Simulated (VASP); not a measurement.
# The (1 1 1) face of CdF2 in VASP, part 2 of 6

How does the (1 1 1) face of CdF2 behave as a surface? The start is a cell from a database of measured crystal structures.

VASP 6.6.1, plane waves and PAW; the level of theory is named at each step.

So far. Step 2 (The bulk reference): Energy at zero smearing: -33.76675 eV.

## (3) Surface relaxation

This step: r2SCAN; plane waves and PAW (F, Cd) (VASP 6.6.1).

System of this step: CdF2. The cell holds 12 atoms: 8 F and 4 Cd. Its edges and angles: a = 3.810 Å, b = 3.810 Å, c = 25.888 Å, α = 90.0°, β = 90.0°, γ = 120.0°. It derives from CdF2. The (1 1 1) slab of CdF2, cut from the database cell. Vacuum lies along c.

The free atoms relax, while those held by selective dynamics keep their cut positions.

File INCAR:

```
SYSTEM = CdF2
PREC = Normal
ENCUT = 400
EDIFF = 1E-05
NELM = 120
ISMEAR = 0
SIGMA = 0.05
LREAL = .FALSE.
ALGO = Normal
METAGGA = R2SCAN
LASPH = .TRUE.
NBANDS = 64
LORBIT = 11
LWAVE = .FALSE.
LCHARG = .FALSE.
KPAR = 2
IBRION = 2
NSW = 40
ISIF = 2
EDIFFG = -0.03
POTIM = 0.4
MAXMIX = 40
IDIPOL = 3
LDIPOL = .TRUE.
DIPOL = 0.5 0.5 0.5
```

File POSCAR:

```
CdF2
1.0
    3.8098913370      0.0000000000      0.0000000000
   -1.9049456685      3.2994626835      0.0000000000
    0.0000000000      0.0000000000     25.8876713764
F Cd
8 4
Selective dynamics
Direct
    0.0000000000      0.0000000000      0.2897132000  F F F
    0.3333333300      0.6666666700      0.3497951400  F F F
    0.6666666700      0.3333333300      0.4098770800  F F F
    0.0000000000      0.0000000000      0.4699590300  F F F
    0.3333333300      0.6666666700      0.5300409700  T T T
    0.6666666700      0.3333333300      0.5901229200  T T T
    0.0000000000      0.0000000000      0.6502048600  T T T
    0.3333333300      0.6666666700      0.7102868000  T T T
    0.6666666700      0.3333333300      0.3197541700  F F F
    0.3333333300      0.6666666700      0.4399180600  F F F
    0.0000000000      0.0000000000      0.5600819400  T T T
    0.6666666700      0.3333333300      0.6802458300  T T T
```

File KPOINTS:

```
Automatic mesh
0
Gamma
6 6 1
0 0 0
```

The projector-augmented-wave data sets are F and Cd (PBE family, release 64).

Run with:

```bash
$ mpirun -np 2 vasp_std
```

What it wrote:

```text
[banner, memory and clock lines left out]
running    2 mpi-ranks, on    1 nodes
 distrk:  each k-point on    1 cores,    2 groups
 distr:  one band on    1 cores,    1 groups

 POSCAR found type information on POSCAR F Cd
 POSCAR found :  2 types and      12 ions
 [... a notice as in an earlier step ...]

 LDA part: xc-table for (None), standard interpolation
 POSCAR, INCAR and KPOINTS ok, starting setup
 FFT: planning ... GRIDC
 FFT: planning ... GRID_SOFT
 FFT: planning ... GRID
 WAVECAR not read
 entering main loop
       N       E                     dE             d eps       ncg     rms          rms(c)
DAV:   1     0.744179997973E+03    0.74418E+03   -0.48931E+04   968   0.122E+03
DAV:   2    -0.102614802644E+03   -0.84679E+03   -0.82814E+03  1080   0.372E+02
DAV:   3    -0.171668094422E+03   -0.69053E+02   -0.68655E+02  1008   0.112E+02
DAV:   4    -0.172528223023E+03   -0.86013E+00   -0.85947E+00   976   0.131E+01
DAV:   5    -0.172537652996E+03   -0.94300E-02   -0.94295E-02  1024   0.124E+00    0.168E+01
DAV:   6    -0.134149601696E+03    0.38388E+02   -0.19804E+01  1168   0.546E+01    0.184E+01
DAV:   7    -0.134255090326E+03   -0.10549E+00   -0.49896E+00   952   0.107E+01    0.153E+01
DAV:   8    -0.135316604444E+03   -0.10615E+01   -0.26589E+00  1000   0.127E+01    0.924E+00
DAV:   9    -0.134502661589E+03    0.81394E+00   -0.16612E+00  1000   0.732E+00    0.318E+00
DAV:  10    -0.134377695588E+03    0.12497E+00   -0.50645E-01   960   0.361E+00    0.165E+00
DAV:  11    -0.134350912714E+03    0.26783E-01   -0.58376E-02  1016   0.181E+00    0.608E-01
DAV:  12    -0.134351441987E+03   -0.52927E-03   -0.11589E-02   968   0.681E-01    0.298E-01
DAV:  13    -0.134350771062E+03    0.67093E-03   -0.54602E-03   944   0.455E-01    0.181E-01
DAV:  14    -0.134350913958E+03   -0.14290E-03   -0.12179E-03   952   0.234E-01    0.381E-02
DAV:  15    -0.134351024371E+03   -0.11041E-03   -0.64831E-05   944   0.656E-02    0.550E-02
DAV:  16    -0.134351050995E+03   -0.26624E-04   -0.30722E-05   704   0.457E-02    0.369E-02
DAV:  17    -0.134351177469E+03   -0.12647E-03   -0.52219E-05   872   0.539E-02    0.246E-02
DAV:  18    -0.134351216090E+03   -0.38621E-04   -0.30375E-05   776   0.368E-02    0.120E-02
DAV:  19    -0.134351219298E+03   -0.32082E-05   -0.11211E-05   632   0.217E-02
   1 F= -.13435122E+03 E0= -.13435122E+03  d E =-.134351E+03
 curvature:   0.00 expect dE= 0.000E+00 dE for cont linesearch  0.000E+00
 trial: gam= 0.00000 g(F)=  0.619E-03 g(S)=  0.000E+00 ort = 0.000E+00 (trialstep = 0.100E+01)
 search vector abs. value=  0.619E-03
 bond charge predicted
       N       E                     dE             d eps       ncg     rms          rms(c)
DAV:   1    -0.134351444665E+03   -0.22857E-03   -0.19336E-01   896   0.184E+00    0.565E-02
DAV:   2    -0.134351815393E+03   -0.37073E-03   -0.27870E-03   936   0.212E-01    0.508E-02
DAV:   3    -0.134351890134E+03   -0.74741E-04   -0.84613E-05   904   0.564E-02    0.217E-02
DAV:   4    -0.134352005608E+03   -0.11547E-03   -0.38725E-05   768   0.482E-02    0.100E-02
DAV:   5    -0.134352071139E+03   -0.65531E-04   -0.96663E-06   600   0.221E-02    0.706E-03
DAV:   6    -0.134352081523E+03   -0.10385E-04   -0.24636E-06   600   0.923E-03    0.506E-03
DAV:   7    -0.134352064267E+03    0.17256E-04   -0.10657E-06   600   0.878E-03    0.342E-03
DAV:   8    -0.134352072119E+03   -0.78522E-05   -0.13210E-06   648   0.100E-02
   2 F= -.13435207E+03 E0= -.13435207E+03  d E =-.852821E-03
[... from here on, the cycles between the ionic steps are left out ...]
   3 F= -.13435291E+03 E0= -.13435291E+03  d E =-.169096E-02
   4 F= -.13435256E+03 E0= -.13435256E+03  d E =-.134260E-02
   5 F= -.13435322E+03 E0= -.13435322E+03  d E =-.200172E-02
   6 F= -.13435386E+03 E0= -.13435386E+03  d E =-.643956E-03
   7 F= -.13435385E+03 E0= -.13435385E+03  d E =-.626235E-03
   8 F= -.13435409E+03 E0= -.13435409E+03  d E =-.247089E-03
   9 F= -.13435536E+03 E0= -.13435536E+03  d E =-.151694E-02
  10 F= -.13435591E+03 E0= -.13435591E+03  d E =-.206573E-02
  11 F= -.13435655E+03 E0= -.13435655E+03  d E =-.640977E-03
  12 F= -.13435683E+03 E0= -.13435683E+03  d E =-.916801E-03
  13 F= -.13435706E+03 E0= -.13435706E+03  d E =-.232003E-03
  14 F= -.13435715E+03 E0= -.13435715E+03  d E =-.323667E-03
 curvature:  -2.96 expect dE=-0.201E-03 dE for cont linesearch -0.459E-07
 trial: gam= 0.32272 g(F)=  0.681E-04 g(S)=  0.000E+00 ort = 0.251E-05 (trialstep = 0.219E+01)
 search vector abs. value=  0.112E-03
 bond charge predicted
       N       E                     dE             d eps       ncg     rms          rms(c)
DAV:   1    -0.134357114374E+03    0.41017E-04   -0.16444E-01   896   0.187E+00    0.617E-02
DAV:   2    -0.134357027523E+03    0.86852E-04   -0.29281E-03   960   0.321E-01    0.516E-02
DAV:   3    -0.134357160951E+03   -0.13343E-03   -0.21493E-04   920   0.122E-01    0.676E-02
DAV:   4    -0.134357224111E+03   -0.63160E-04   -0.18743E-05   688   0.149E-01    0.418E-02
DAV:   5    -0.134357271692E+03   -0.47580E-04   -0.22420E-05   728   0.995E-02    0.412E-02
DAV:   6    -0.134357298307E+03   -0.26615E-04   -0.25638E-05   752   0.325E-02    0.406E-02
DAV:   7    -0.134357286426E+03    0.11881E-04   -0.21386E-06   576   0.101E-02    0.390E-02
DAV:   8    -0.134357277249E+03    0.91766E-05   -0.86935E-07   576   0.839E-03
  15 F= -.13435728E+03 E0= -.13435728E+03  d E =-.123794E-03
 trial-energy change:   -0.000124  1 .order   -0.000088   -0.000151   -0.000025
 step:   2.6286(harm=  2.6286)  dis= 0.00399  next Energy=  -134.357244 (dE=-0.906E-04)
 reached required accuracy - stopping structural energy minimisation
```

It took 8.6 min on 2 MPI ranks of Intel Xeon 6975P-C (Granite Rapids), shared host; peak memory 0.53 GiB; 17 min of CPU time.

Parts of OUTCAR (step 3):

```text
  LATTYP: Found a hexagonal cell.
 ALAT       =     3.8098913370
 C/A-ratio  =     6.7948581958

 Subroutine GETGRP returns: Found 12 space group operations
 (whereof  6 operations were pure point group operations)

The static configuration has the point symmetry C_3v.
 The point group associated with its full space group is D_3d.

 Found      7 irreducible k-points:

   k-points           NKPTS =      7   k-points in BZ     NKDIM =      7   number of bands    NBANDS=     64

   dimension x,y,z NGX =    20 NGY =   20 NGZ =  128
   dimension x,y,z NGXF=    40 NGYF=   40 NGZF=  256

   ENCUT  =  400.0 eV  29.40 Ry    5.42 a.u.   6.21  6.21 42.22*2*pi/ulx,y,z

   NELECT =     104.0000    total number of electrons

 dipolmoment           0.000000      0.000000      0.008230 electrons x Angstroem

 E-fermi :  -5.1614

 k-point     1 :       0.0000    0.0000    0.0000
  band No.  band energies     occupation
    ...
     48      -5.7862      2.00000
     49      -5.6669      2.00000
     50      -5.6667      2.00000
     51      -5.6146      2.00000
     52      -5.6143      2.00000
     53      -1.4998      0.00000
     54      -0.9570      0.00000
     55       0.0735      0.00000
     56       1.4255      0.00000
     57       3.0983      0.00000
    ...

 k-point     2 :       0.1667    0.0000    0.0000
  band No.  band energies     occupation
    ...
     48      -5.7295      2.00000
     49      -5.7237      2.00000
     50      -5.6834      2.00000
     51      -5.6072      2.00000
     52      -5.5580      2.00000
     53      -0.7037      0.00000
     54      -0.2917      0.00000
     55       0.5743      0.00000
     56       1.7981      0.00000
     57       3.4680      0.00000
    ...

  Total      -12.3064203    -12.3064203     -9.0367900      0.0000000     -0.0000000      0.0000000
  in kB      -60.5889645    -60.5889645    -44.4913899      0.0000000     -0.0000000      0.0000000
  external PRESSURE =     -55.2231063 kB  Pullay stress =       0.0000000 kB

  energy-cutoff  :      400.00
  volume of cell :      325.42
      direct lattice vectors                 reciprocal lattice vectors
     3.809891337  0.000000000  0.000000000     0.262474678  0.151539826  0.000000000
    -1.904945668  3.299462683  0.000000000     0.000000000  0.303079651  0.000000000
     0.000000000  0.000000000 25.887671376     0.000000000  0.000000000  0.038628426

 POSITION                                       TOTAL-FORCE (eV/Angst)
 -----------------------------------------------------------------------------------
      0.00000      0.00000      7.50000        -0.000000     -0.000000     -0.129801
     -0.00000      2.19964      9.05538        -0.000000     -0.000000     -0.024332
      1.90495      1.09982     10.61076         0.000000     -0.000000      0.027163
      0.00000      0.00000     12.16614        -0.000000      0.000000      0.064490
     -0.00000      2.19964     13.74421        -0.000000      0.000000     -0.019781
      1.90495      1.09982     15.32640         0.000000     -0.000000     -0.003880
      0.00000      0.00000     16.89448         0.000000     -0.000000      0.001253
     -0.00000      2.19964     18.46829        -0.000000     -0.000000      0.023959
      1.90495      1.09982      8.27769        -0.000000     -0.000000     -0.032122
     -0.00000      2.19964     11.38845         0.000000     -0.000000      0.075874
      0.00000      0.00000     14.53152        -0.000000     -0.000000      0.007197
      1.90495      1.09982     17.67731        -0.000000     -0.000000      0.009981
 -----------------------------------------------------------------------------------
    total drift:                                0.000016     -0.000017      0.050290

  FREE ENERGIE OF THE ION-ELECTRON SYSTEM (eV)
  ---------------------------------------------------
  free  energy   TOTEN  =      -134.3572772490 eV

  energy  without entropy=     -134.3572772490  energy(sigma->0) =     -134.35727725

 reached required accuracy - stopping structural energy minimisation

 vacuum level on the upper side and lower side of the slab         3.207         3.095

 total charge
# of ion       s       p       d       tot
------------------------------------------
    1        1.774   4.366   0.000   6.140
    2        1.777   4.390   0.000   6.167
    3        1.777   4.392   0.000   6.169
    4        1.777   4.389   0.000   6.166
    5        1.777   4.388   0.000   6.165
    6        1.776   4.389   0.000   6.165
    7        1.777   4.387   0.000   6.164
    8        1.774   4.365   0.000   6.138
    9        0.208   0.169   9.687  10.065
   10        0.207   0.180   9.702  10.089
   11        0.205   0.177   9.699  10.081
   12        0.207   0.167   9.686  10.060
--------------------------------------------------
tot         15.034  35.758  38.774  89.566

[... 7 further parts left out ...]
```

The run keeps the 6 symmetry operations of its start, so it cannot find a distortion of lower symmetry.

Relaxation path:

```
step  energy less that of the first step (eV)  largest force (eV/Å)
   1                                   0.0000                0.1224
   2                                  -0.0009                0.1038
   3                                  -0.0017                0.0628
   4                                  -0.0013                0.1185
   5                                  -0.0020                0.0860
   6                                  -0.0026                0.0584
   7                                  -0.0026                0.0968
   8                                  -0.0029                0.0989
   9                                  -0.0041                0.0857
  10                                  -0.0047                0.1038
  11                                  -0.0053                0.0580
  12                                  -0.0056                0.0578
  13                                  -0.0058                0.0308
  14                                  -0.0059                0.0311
  15                                  -0.0061                0.0240
```

The atoms that moved most (Å):

```
atom     dx     dy     dz  length
  F8  0.000  0.000  0.081   0.081
Cd12  0.000  0.000  0.067   0.067
  F7  0.000  0.000  0.062   0.062
  F6  0.000  0.000  0.049   0.049
Cd11  0.000  0.000  0.032   0.032
  F5  0.000  0.000  0.023   0.023
```

Final coordinates:

```cif
data_structure
_symmetry_space_group_name_H-M 'P 1'
_symmetry_Int_Tables_number 1
_cell_length_a 3.8099
_cell_length_b 3.8099
_cell_length_c 25.8877
_cell_angle_alpha 90.000
_cell_angle_beta 90.000
_cell_angle_gamma 120.000
_cell_volume 325.42
loop_
_atom_site_label
_atom_site_type_symbol
_atom_site_fract_x
_atom_site_fract_y
_atom_site_fract_z
_atom_site_occupancy
F1 F 0.00000 0.00000 0.28971 1
F2 F 0.33333 0.66667 0.34980 1
F3 F 0.66667 0.33333 0.40988 1
F4 F 0.00000 0.00000 0.46996 1
F5 F 0.33333 0.66667 0.53092 1
F6 F 0.66667 0.33333 0.59203 1
F7 F 0.00000 0.00000 0.65261 1
F8 F 0.33333 0.66667 0.71340 1
Cd9 Cd 0.66667 0.33333 0.31975 1
Cd10 Cd 0.33333 0.66667 0.43992 1
Cd11 Cd 0.00000 0.00000 0.56133 1
Cd12 Cd 0.66667 0.33333 0.68285 1
```

Numbers from this step:

```
electronic cycles              : 117
electrons                      : 104
free energy (TOTEN)            : -134.3573 eV
Fermi energy                   : -5.161 eV
dipole moment                  : 0, 0, 0.00823 e·Å
gap on the k-mesh              : 3.886 eV
least direct gap on the k-mesh : 4.114 eV
```

The run ended after 15 ionic steps, 0.006 eV below its first step, once the forces on the free atoms met EDIFFG = -0.03.

Only the dipole across the slab is computed (IDIPOL = 3); zeros along the plane are no results.

[end of part 2 of 6]

[Lines on the potential files, build, host, timing and source positions are cut from VASP's logs without a mark.]

[Logs are printed without paths, hosts, clocks, repeated set-up lines and the standing remarks that a program may print on its own settings, such as how far it seeks lower states.]

[Hosts, paths, dates, database ids (printed as entryN), source tags and the programs' standing remarks are cut or masked in the printed files.]

[In band tables of VASP the shares of atoms and orbitals are scaled to a sum of 1 inside the atoms' spheres.]

[Runs that stopped without an error message from VASP are left out.]

[VASP counts the dipole in electrons times Å, so a positive number points the physical dipole along −c.]
